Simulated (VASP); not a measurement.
Data:

```xyz
4
Lattice="1.9046 -3.2989 0.0000 1.9046 3.2989 0.0000 0.0000 0.0000 6.2415" Properties=species:S:1:pos:R:3 pbc="T T T"
Zn     1.9046    -1.0996     3.1220
Zn     1.9046     1.0996     0.0012
S      1.9046    -1.0996     5.4601
S      1.9046     1.0996     2.3393
```

These are r2SCAN meta-GGA, VASP's PBE PAW potentials (set 64) (plane waves; VASP 6.6.1) values and carry that method's errors. Run with 520 eV cut-off, 8×8×4 Γ-centred mesh, tetrahedra with Blöchl corrections, potentials Zn S.

The cores are frozen, which limits the accuracy of field gradients.

**Question.** Give the principal components of the electric field gradient (V/Å²) and the asymmetry η at each nucleus.

**Answer.** 
| atom | Vxx | Vyy | Vzz | η |
|---|---|---|---|---|
| Zn1 | -0.2 | -0.2 | 0.5 | - |
| Zn2 | -0.2 | -0.2 | 0.5 | - |
| S3 | -1.2 | -1.2 | 2.4 | 0.00 |
| S4 | -1.2 | -1.2 | 2.4 | 0.00 |

The compound is ZnS in the wurtzite structure, the high-temperature form. It was relaxed first.
